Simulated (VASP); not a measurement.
Level of theory: PBE GGA, VASP's PBE PAW potentials (set 64) (plane waves; VASP 6.6.1).

VASP input:

### INCAR
```
# general
SYSTEM  = Ga32As31Se
PREC    = Normal
ENCUT   = 400   # plane-wave cut-off (eV)
LREAL   = Auto
LASPH   = T
ISYM    = 0
NELECT  = 255.0

# electronic loop
EDIFF   = 1E-5   # SCF stop (eV)
NELM    = 100   # most electronic steps
NELMIN  = 4
ALGO    = Fast   # Davidson, then RMM-DIIS
LMAXMIX = 4   # l cut-off of mixed one-centre charges

# smearing
ISMEAR  = 0
SIGMA   = 0.05   # width (eV)

# functional
GGA     = PE   # PBE

# spin
ISPIN   = 2   # spin-polarised
MAGMOM  = 64*0.0156
NUPDOWN = 1

# ions
IBRION  = 2   # conjugate gradients
NSW     = 60
ISIF    = 2
EDIFFG  = -0.03   # ionic stop

# output
LWAVE   = T
LCHARG  = F
LORBIT  = 10
```

**POSCAR**
```
Ga32As31Se
1
   11.5222104216     0.0000000000     0.0000000000
    0.0000000000    11.5222104216    -0.0000000000
   -0.0000000000    -0.0000000000    11.5222104216
Ga As Se
32 31 1
Direct
  0.5000000000   0.0000000000   0.0000000000
  0.7500000000   0.2500000000   0.0000000000
  0.7500000000   0.0000000000   0.2500000000
  0.0000000000   0.0000000000   0.0000000000
  0.2500000000   0.2500000000   0.0000000000
  0.5000000000   0.5000000000   0.0000000000
  0.7500000000   0.7500000000   0.0000000000
  0.2500000000   0.0000000000   0.2500000000
  0.4978500000   0.2461890000   0.2537800000
  0.7490360000   0.4989270000   0.2513410000
  0.5000000000   0.0000000000   0.5000000000
  0.7523860000   0.2483360000   0.5042320000
  0.7500000000   0.0000000000   0.7500000000
  0.0000000000   0.5000000000   0.0000000000
  0.2500000000   0.7500000000   0.0000000000
  0.0000000000   0.2500000000   0.2500000000
  0.2500000000   0.5000000000   0.2500000000
  0.5000000000   0.7500000000   0.2500000000
  0.0000000000   0.0000000000   0.5000000000
  0.2500000000   0.2500000000   0.5000000000
  0.4995300000   0.4975620000   0.5034130000
  0.7500000000   0.7500000000   0.5000000000
  0.2500000000   0.0000000000   0.7500000000
  0.5000000000   0.2500000000   0.7500000000
  0.7500000000   0.5000000000   0.7500000000
  0.0000000000   0.7500000000   0.2500000000
  0.0000000000   0.5000000000   0.5000000000
  0.2500000000   0.7500000000   0.5000000000
  0.0000000000   0.2500000000   0.7500000000
  0.2500000000   0.5000000000   0.7500000000
  0.5000000000   0.7500000000   0.7500000000
  0.0000000000   0.7500000000   0.7500000000
  0.6250000000   0.1250000000   0.1250000000
  0.8750000000   0.3750000000   0.1250000000
  0.8750000000   0.1250000000   0.3750000000
  0.1250000000   0.1250000000   0.1250000000
  0.3750000000   0.3750000000   0.1250000000
  0.6250000000   0.6250000000   0.1250000000
  0.8750000000   0.8750000000   0.1250000000
  0.3750000000   0.1250000000   0.3750000000
  0.8750000000   0.6250000000   0.3750000000
  0.6250000000   0.1250000000   0.6250000000
  0.8750000000   0.3750000000   0.6250000000
  0.8750000000   0.1250000000   0.8750000000
  0.1250000000   0.6250000000   0.1250000000
  0.3750000000   0.8750000000   0.1250000000
  0.1250000000   0.3750000000   0.3750000000
  0.3750000000   0.6250000000   0.3750000000
  0.6250000000   0.8750000000   0.3750000000
  0.1250000000   0.1250000000   0.6250000000
  0.3750000000   0.3750000000   0.6250000000
  0.6250000000   0.6250000000   0.6250000000
  0.8750000000   0.8750000000   0.6250000000
  0.3750000000   0.1250000000   0.8750000000
  0.6250000000   0.3750000000   0.8750000000
  0.8750000000   0.6250000000   0.8750000000
  0.1250000000   0.8750000000   0.3750000000
  0.1250000000   0.6250000000   0.6250000000
  0.3750000000   0.8750000000   0.6250000000
  0.1250000000   0.3750000000   0.8750000000
  0.3750000000   0.6250000000   0.8750000000
  0.6250000000   0.8750000000   0.8750000000
  0.1250000000   0.8750000000   0.8750000000
  0.6254130000   0.3791350000   0.3785160000
```

KPOINTS:
```
Automatic mesh
0
gamma
1 1 1
0 0 0
```

POTCAR, in this order: Ga As Se (PBE.64 set). Program: vasp_gam.

The run wrote:

**OSZICAR**
```
       N       E                     dE             d eps       ncg     rms          rms(c)
DAV:   1     0.154022095047E+04    0.15402E+04   -0.92048E+04   640   0.112E+03
DAV:   2    -0.700831445971E+02   -0.16103E+04   -0.15315E+04   816   0.202E+02
DAV:   3    -0.261989557978E+03   -0.19191E+03   -0.18746E+03   760   0.723E+01
DAV:   4    -0.268262753676E+03   -0.62732E+01   -0.62259E+01   736   0.138E+01
DAV:   5    -0.268430207706E+03   -0.16745E+00   -0.16708E+00   816   0.214E+00    0.206E+01
RMM:   6    -0.263947803809E+03    0.44824E+01   -0.68552E+00   640   0.362E+00    0.120E+01
RMM:   7    -0.263277394636E+03    0.67041E+00   -0.10842E+01   644   0.436E+00    0.327E+00
RMM:   8    -0.263103166565E+03    0.17423E+00   -0.15091E+00   640   0.224E+00    0.129E+00
RMM:   9    -0.263123766693E+03   -0.20600E-01   -0.13977E-01   646   0.728E-01    0.978E-01
RMM:  10    -0.263102718400E+03    0.21048E-01   -0.27827E-02   647   0.285E-01    0.560E-01
RMM:  11    -0.263103576115E+03   -0.85771E-03   -0.50525E-02   647   0.293E-01    0.162E-01
RMM:  12    -0.263104418695E+03   -0.84258E-03   -0.62830E-03   654   0.143E-01    0.943E-02
RMM:  13    -0.263104053957E+03    0.36474E-03   -0.12310E-03   653   0.616E-02    0.324E-02
RMM:  14    -0.263104096017E+03   -0.42060E-04   -0.55657E-04   661   0.357E-02    0.253E-02
RMM:  15    -0.263104103942E+03   -0.79244E-05   -0.90631E-05   622   0.167E-02
   1 F= -.26310410E+03 E0= -.26307343E+03  d E =-.263104E+03  mag=     1.0000
       N       E                     dE             d eps       ncg     rms          rms(c)
DAV:   1    -0.263251697736E+03   -0.14760E+00   -0.26323E+00   704   0.281E+00    0.736E-01
RMM:   2    -0.263264559535E+03   -0.12862E-01   -0.22929E-01   642   0.753E-01    0.264E-01
RMM:   3    -0.263266550658E+03   -0.19911E-02   -0.32360E-02   670   0.300E-01    0.214E-01
RMM:   4    -0.263266561796E+03   -0.11137E-04   -0.53177E-03   664   0.118E-01    0.947E-02
RMM:   5    -0.263266702889E+03   -0.14109E-03   -0.13714E-03   692   0.566E-02    0.427E-02
RMM:   6    -0.263266720147E+03   -0.17258E-04   -0.22019E-04   643   0.237E-02    0.217E-02
RMM:   7    -0.263266725269E+03   -0.51217E-05   -0.82595E-05   556   0.141E-02
   2 F= -.26326673E+03 E0= -.26324140E+03  d E =-.162621E+00  mag=     1.0000
       N       E                     dE             d eps       ncg     rms          rms(c)
DAV:   1    -0.263288493932E+03   -0.21774E-01   -0.81113E-01   688   0.156E+00    0.402E-01
RMM:   2    -0.263292179835E+03   -0.36859E-02   -0.69531E-02   642   0.419E-01    0.129E-01
RMM:   3    -0.263292773515E+03   -0.59368E-03   -0.10190E-02   673   0.168E-01    0.103E-01
RMM:   4    -0.263292779932E+03   -0.64175E-05   -0.16542E-03   666   0.654E-02    0.457E-02
RMM:   5    -0.263292822607E+03   -0.42675E-04   -0.41768E-04   666   0.313E-02    0.224E-02
RMM:   6    -0.263292829137E+03   -0.65292E-05   -0.65302E-05   507   0.131E-02
   3 F= -.26329283E+03 E0= -.26326928E+03  d E =-.188725E+00  mag=     1.0000
       N       E                     dE             d eps       ncg     rms          rms(c)
DAV:   1    -0.263313161347E+03   -0.20339E-01   -0.63242E-01   672   0.146E+00    0.295E-01
RMM:   2    -0.263316521941E+03   -0.33606E-02   -0.45374E-02   641   0.374E-01    0.942E-02
RMM:   3    -0.263317156370E+03   -0.63443E-03   -0.71852E-03   666   0.150E-01    0.706E-02
RMM:   4    -0.263317136294E+03    0.20076E-04   -0.98790E-04   646   0.594E-02    0.288E-02
RMM:   5    -0.263317161854E+03   -0.25560E-04   -0.26251E-04   664   0.288E-02    0.146E-02
RMM:   6    -0.263317163001E+03   -0.11471E-05   -0.57679E-05   489   0.127E-02
   4 F= -.26331716E+03 E0= -.26329409E+03  d E =-.243339E-01  mag=     1.0000
       N       E                     dE             d eps       ncg     rms          rms(c)
DAV:   1    -0.263321135536E+03   -0.39737E-02   -0.42574E-01   688   0.119E+00    0.242E-01
RMM:   2    -0.263323449718E+03   -0.23142E-02   -0.30953E-02   640   0.309E-01    0.767E-02
RMM:   3    -0.263323873663E+03   -0.42395E-03   -0.48613E-03   662   0.124E-01    0.572E-02
RMM:   4    -0.263323861278E+03    0.12385E-04   -0.69381E-04   646   0.495E-02    0.234E-02
RMM:   5    -0.263323879441E+03   -0.18163E-04   -0.18743E-04   664   0.239E-02    0.123E-02
RMM:   6    -0.263323880162E+03   -0.72175E-06   -0.36450E-05   442   0.103E-02
   5 F= -.26332388E+03 E0= -.26330114E+03  d E =-.310510E-01  mag=     1.0000
       N       E                     dE             d eps       ncg     rms          rms(c)
DAV:   1    -0.263327575369E+03   -0.36959E-02   -0.98441E-02   704   0.580E-01    0.122E-01
RMM:   2    -0.263328037944E+03   -0.46257E-03   -0.71505E-03   641   0.151E-01    0.435E-02
RMM:   3    -0.263328135254E+03   -0.97310E-04   -0.12290E-03   684   0.620E-02    0.328E-02
RMM:   4    -0.263328131013E+03    0.42417E-05   -0.13202E-04   641   0.229E-02    0.150E-02
RMM:   5    -0.263328135146E+03   -0.41334E-05   -0.46742E-05   508   0.125E-02
   6 F= -.26332814E+03 E0= -.26330558E+03  d E =-.425498E-02  mag=     1.0000
       N       E                     dE             d eps       ncg     rms          rms(c)
DAV:   1    -0.263328837037E+03   -0.70602E-03   -0.60425E-02   696   0.454E-01    0.963E-02
RMM:   2    -0.263329111900E+03   -0.27486E-03   -0.44356E-03   641   0.119E-01    0.347E-02
RMM:   3    -0.263329177320E+03   -0.65420E-04   -0.80417E-04   686   0.493E-02    0.264E-02
RMM:   4    -0.263329176277E+03    0.10427E-05   -0.85901E-05   599   0.181E-02
   7 F= -.26332918E+03 E0= -.26330677E+03  d E =-.529611E-02  mag=     1.0000
       N       E                     dE             d eps       ncg     rms          rms(c)
DAV:   1    -0.263330274819E+03   -0.10975E-02   -0.59753E-02   672   0.443E-01    0.916E-02
RMM:   2    -0.263330574822E+03   -0.30000E-03   -0.38415E-03   640   0.110E-01    0.275E-02
RMM:   3    -0.263330630668E+03   -0.55845E-04   -0.60218E-04   672   0.451E-02    0.224E-02
RMM:   4    -0.263330629880E+03    0.78788E-06   -0.78211E-05   584   0.172E-02
   8 F= -.26333063E+03 E0= -.26330821E+03  d E =-.145360E-02  mag=     1.0000
       N       E                     dE             d eps       ncg     rms          rms(c)
DAV:   1    -0.263330764167E+03   -0.13350E-03   -0.95156E-03   744   0.177E-01    0.370E-02
RMM:   2    -0.263330812653E+03   -0.48486E-04   -0.62637E-04   640   0.444E-02    0.119E-02
RMM:   3    -0.263330823312E+03   -0.10659E-04   -0.10662E-04   586   0.187E-02    0.989E-03
RMM:   4    -0.263330823540E+03   -0.22783E-06   -0.12608E-05   389   0.697E-03
   9 F= -.26333082E+03 E0= -.26330839E+03  d E =-.164726E-02  mag=     1.0000
       N       E                     dE             d eps       ncg     rms          rms(c)
DAV:   1    -0.263330832602E+03   -0.92900E-05   -0.91935E-04   736   0.551E-02    0.119E-02
RMM:   2    -0.263330837227E+03   -0.46247E-05   -0.61376E-05   516   0.138E-02    0.390E-03
RMM:   3    -0.263330838238E+03   -0.10116E-05   -0.99206E-06   351   0.584E-03    0.310E-03
RMM:   4    -0.263330838331E+03   -0.92663E-07   -0.12970E-06   212   0.221E-03
  10 F= -.26333084E+03 E0= -.26330840E+03  d E =-.166205E-02  mag=     1.0000
       N       E                     dE             d eps       ncg     rms          rms(c)
DAV:   1    -0.263331316437E+03   -0.47820E-03   -0.21693E-02   672   0.273E-01    0.512E-02
RMM:   2    -0.263331407737E+03   -0.91301E-04   -0.12832E-03   640   0.646E-02    0.177E-02
RMM:   3    -0.263331426457E+03   -0.18719E-04   -0.21018E-04   675   0.268E-02    0.144E-02
RMM:   4    -0.263331426047E+03    0.41037E-06   -0.27332E-05   420   0.102E-02
  11 F= -.26333143E+03 E0= -.26330892E+03  d E =-.587716E-03  mag=     1.0000
```

OUTCAR:
```
------------------------ aborting loop because EDIFF is reached ----------------------------------------
  FORCE on cell =-STRESS in cart. coord.  units (eV):
  Direction    XX          YY          ZZ          XY          YZ          ZX
  --------------------------------------------------------------------------------------
  Total      -12.2819277    -12.2757772    -12.3503236      0.3225984     -0.0038017     -0.0780893
  in kB      -12.8638128    -12.8573709    -12.9354491      0.3378822     -0.0039818     -0.0817890
  external PRESSURE =     -12.8855443 kB  Pullay stress =       0.0000000 kB
  volume of cell :     1529.70
      direct lattice vectors                 reciprocal lattice vectors
    11.522210422  0.000000000  0.000000000     0.086788903  0.000000000  0.000000000
     0.000000000 11.522210422  0.000000000     0.000000000  0.086788903  0.000000000
     0.000000000  0.000000000 11.522210422     0.000000000  0.000000000  0.086788903
  FREE ENERGIE OF THE ION-ELECTRON SYSTEM (eV)
  ---------------------------------------------------
  free  energy   TOTEN  =      -263.3314260465 eV

  energy  without entropy=     -263.2864138040  energy(sigma->0) =     -263.30891993

 total charge

# of ion       s       p       d       tot
------------------------------------------
    1        1.057   1.128   0.123   2.309
    2        1.058   1.131   0.124   2.313
    3        1.058   1.131   0.124   2.313
    4        1.057   1.130   0.124   2.311
    5        1.057   1.128   0.123   2.309
    6        1.058   1.131   0.124   2.313
    7        1.057   1.128   0.123   2.309
    8        1.057   1.128   0.123   2.309
    9        1.068   1.072   0.123   2.263
   10        1.068   1.072   0.123   2.264
   11        1.058   1.130   0.124   2.312
   12        1.068   1.071   0.123   2.262
   13        1.057   1.128   0.123   2.309
   14        1.057   1.128   0.123   2.309
   15        1.057   1.130   0.124   2.312
   16        1.058   1.130   0.124   2.312
   17        1.058   1.131   0.124   2.313
   18        1.058   1.131   0.124   2.312
   19        1.057   1.128   0.123   2.308
   20        1.058   1.130   0.124   2.312
   21        1.068   1.071   0.123   2.262
   22        1.058   1.130   0.124   2.312
   23        1.057   1.130   0.124   2.311
   24        1.058   1.131   0.124   2.313
   25        1.058   1.130   0.124   2.312
   26        1.057   1.128   0.123   2.309
   27        1.058   1.130   0.124   2.312
   28        1.057   1.128   0.123   2.309
   29        1.057   1.128   0.123   2.308
   30        1.057   1.128   0.123   2.309
   31        1.057   1.128   0.123   2.309
   32        1.057   1.130   0.124   2.312
   33        1.199   1.580   0.024   2.803
   34        1.199   1.579   0.024   2.803
   35        1.199   1.579   0.024   2.802
   36        1.198   1.582   0.024   2.804
   37        1.199   1.580   0.024   2.803
   38        1.199   1.579   0.024   2.802
   39        1.198   1.582   0.024   2.804
   40        1.199   1.579   0.024   2.802
   41        1.199   1.579   0.024   2.802
   42        1.199   1.579   0.024   2.803
   43        1.199   1.579   0.024   2.802
   44        1.198   1.582   0.024   2.804
   45        1.198   1.582   0.024   2.804
   46        1.198   1.582   0.024   2.804
   47        1.198   1.584   0.024   2.806
   48        1.199   1.580   0.024   2.802
   49        1.198   1.584   0.024   2.806
   50        1.198   1.581   0.024   2.803
   51        1.199   1.579   0.024   2.802
   52        1.199   1.579   0.024   2.802
   53        1.198   1.582   0.024   2.804
   54        1.198   1.582   0.024   2.804
   55        1.198   1.584   0.024   2.806
   56        1.198   1.581   0.024   2.803
   57        1.198   1.579   0.024   2.802
   58        1.198   1.582   0.024   2.804
   59        1.198   1.582   0.024   2.803
   60        1.198   1.579   0.024   2.801
   61        1.198   1.582   0.024   2.804
   62        1.198   1.579   0.024   2.801
   63        1.198   1.581   0.024   2.802
   64        1.444   2.368   0.021   3.833
--------------------------------------------------
tot         72.485  87.280   4.718 164.482

 magnetization (x)

# of ion       s       p       d       tot
------------------------------------------
    1       -0.000   0.003   0.002   0.005
    2       -0.000   0.003   0.002   0.005
    3       -0.000   0.003   0.002   0.005
    4       -0.000   0.003   0.002   0.005
    5       -0.000   0.003   0.002   0.005
    6       -0.000   0.003   0.002   0.005
    7       -0.000   0.003   0.002   0.005
    8       -0.000   0.003   0.002   0.005
    9        0.000   0.002   0.002   0.004
   10        0.000   0.002   0.002   0.004
   11       -0.000   0.003   0.002   0.005
   12        0.000   0.002   0.002   0.004
   13       -0.000   0.003   0.002   0.005
   14       -0.000   0.003   0.002   0.005
   15       -0.000   0.003   0.002   0.005
   16       -0.000   0.003   0.002   0.005
   17       -0.000   0.003   0.002   0.005
...
```
(Selected blocks of OUTCAR.)

**CONTCAR**
```
Ga32As31Se
   1.00000000000000
    11.5222104216000005    0.0000000000000000    0.0000000000000000
     0.0000000000000000   11.5222104216000005    0.0000000000000000
     0.0000000000000000    0.0000000000000000   11.5222104216000005
  Ga              As              Se
    32    31     1
Direct
     0.4993006338044101    0.9995051125443928    0.9999949362429200
     0.7498478883085352    0.2499344993707978    0.9992295947208120
     0.7499683426919518    0.9988652345071721    0.2502394111772788
     0.0000940294846614    0.9998616091534743    0.0000272928921587
     0.2497097968180982    0.2493140698066004    0.0000057777437914
     0.4999587710133523    0.4997312460328553    0.9992882936154388
     0.7506694196946232    0.7503576970486338    0.9998758265928267
     0.2493624071960651    0.9992849139992852    0.2493749246646935
     0.4945553570207372    0.2443968251828409    0.2451351860151515
     0.7552391574991253    0.5051826820176608    0.2448777435151428
     0.5000751000609318    0.9987593468679121    0.5003523193464712
     0.7554885527161294    0.2446803147161420    0.5060538082357418
     0.7507023614712122    0.9992831245731510    0.7508846936182970
     0.0003904646240652    0.5006643468480096    0.9999317002175023
     0.2498873599623621    0.7500280032023164    0.0000465559968502
     0.0010707189674628    0.2499338587840173    0.2502668529961659
     0.2489659236772968    0.4998687114573414    0.2502201205454339
     0.4999994908017521    0.7509284108594882    0.2503621203404423
     0.0004776263925772    0.9993159063450419    0.5008035331326972
     0.2488273489877190    0.2498947177476676    0.5002776006630021
     0.4944318899459685    0.5052513293154602    0.5060647987059910
     0.7499814042935380    0.7511215576705685    0.5001216133912777
     0.2498962790242825    0.9998119523586314    0.7502979542430372
     0.5000462092112190    0.2497562772465793    0.7514193462863119
     0.7499722474033783    0.5000050484563779    0.7513678409263538
     0.0004968404742901    0.7503694503966475    0.2494223566474204
     0.0010975683667633    0.5000264965806149    0.5001154213937382
     0.2495368625213759    0.7503953167347135    0.5007683833121218
     0.0006148322008560    0.2493305028859961    0.7509778558563207
     0.2493212443319978    0.5006265821432833    0.7509140139518131
     0.4993123339904005    0.7505043130839365    0.7509997312387812
     0.0001087187459953    0.7500914847945267    0.7502221540048402
     0.6258524729313321    0.1244693144690338    0.1247235296356898
     0.8754475780970851    0.3740415628137544    0.1246427258133621
     0.8754749902766484    0.1244696242293132    0.3743294485300284
     0.1249169710270052    0.1248457676694489    0.1249402501399060
     0.3746130955765545    0.3757337055918064    0.1248088547310506
     0.6240709455535973    0.6254150973848619    0.1246220566519948
     0.8751487655128899    0.8750593743222274    0.1249612454916645
     0.3743405904768268    0.1242108247220840    0.3761302035665747
     0.8754875287259186    0.6254606920042173    0.3758885287254645
     0.6242038669836720    0.1242914766475482    0.6258366733944009
     0.8757749731311421    0.3760164827687360    0.6258964806510501
     0.8750676058860167    0.1248570592683067    0.8752566021336265
     0.1251392632677650    0.6250838857461044    0.1249720481281998
     0.3748689467774344    0.8747918280344850    0.1250010306537827
     0.1250469425753223    0.3749674611279748    0.3750585443506176
     0.3745228975675109    0.6253505285263610    0.3743477095305403
     0.6249749736774042    0.8749777088374375    0.3750731978393401
     0.1249513222473187    0.1247932661934611    0.6252852404181528
     0.3742458997063686    0.3739250245155728    0.6259975212396304
     0.6258780469229311    0.6256398338777742    0.6258030433860468
     0.8751180698931321    0.8748799847500852    0.6252199251061908
     0.3748400040692892    0.1247636849838916    0.8751867048419304
     0.6249743150711349    0.3749429506840936    0.8751571263169637
     0.8751818875751921    0.6251722682126578    0.8751039186440510
     0.1249736823634720    0.8748735019575159    0.3750157891739094
     0.1249732548730383    0.6251552469895477    0.6252161148089952
     0.3748813759281524    0.8749333172049608    0.6252946130514119
     0.1250303012435105    0.3749913156957579    0.8754397599123815
     0.3748644376286967    0.6250031145338982    0.8753080030987527
     0.6249926707663935    0.8749838567024164    0.8753662220497846
     0.1249910404145967    0.8749637976280046    0.8750652590852953
     0.6249591015495140    0.3750044991745290    0.3753938666683830
```

OUTCAR:
```
 val. band max:        2.3118028709   @ k =   0.0000   0.0000   0.0000

 cond. band min:       2.4254753100   @ k =   0.0000   0.0000   0.0000


 Fermi energy:         2.3630043722

 spin component 1

 k-point     1 :       0.0000    0.0000    0.0000
  band No.  band energies     occupation
      1     -11.0997      1.00000
      2      -9.9077      1.00000
      3      -9.1855      1.00000
      4      -9.1841      1.00000
      5      -9.1835      1.00000
      6      -9.1736      1.00000
      7      -9.1727      1.00000
      8      -9.0017      1.00000
      9      -8.5956      1.00000
     10      -8.5939      1.00000
     11      -8.5929      1.00000
     12      -8.5743      1.00000
     13      -8.5722      1.00000
     14      -8.5714      1.00000
     15      -8.5712      1.00000
     16      -8.5705      1.00000
     17      -8.5701      1.00000
     18      -8.5654      1.00000
     19      -8.5648      1.00000
     20      -8.4787      1.00000
     21      -8.4771      1.00000
     22      -8.4764      1.00000
     23      -8.4726      1.00000
     24      -8.0656      1.00000
     25      -7.8447      1.00000
     26      -7.8430      1.00000
     27      -7.7992      1.00000
     28      -7.7978      1.00000
     29      -7.7977      1.00000
     30      -7.7852      1.00000
     31      -7.7843      1.00000
     32      -7.7838      1.00000
     33      -4.2586      1.00000
     34      -4.2578      1.00000
     35      -4.2565      1.00000
     36      -4.0788      1.00000
     37      -4.0784      1.00000
     38      -4.0782      1.00000
     39      -4.0563      1.00000
     40      -4.0327      1.00000
     41      -4.0324      1.00000
     42      -4.0320      1.00000
     43      -3.9933      1.00000
     44      -3.9920      1.00000
     45      -3.9894      1.00000
     46      -3.3112      1.00000
     47      -3.2012      1.00000
     48      -3.2000      1.00000
     49      -3.1981      1.00000
...
```

The cell is charged, with a uniform compensating background. The supercell is sampled at Γ alone, which is coarse: total energies, pressure and levels can be off, energies of defects by several tenths of an eV.

The cell is a supercell with a defect, built from GaAs (zinc blende): Se_As, charge +2. Se on an As site is a single donor, so the second electron is taken from the valence band of GaAs: the hole and its spin are spread over the As atoms of the whole cell, and this is not a localised +2 state of the defect.
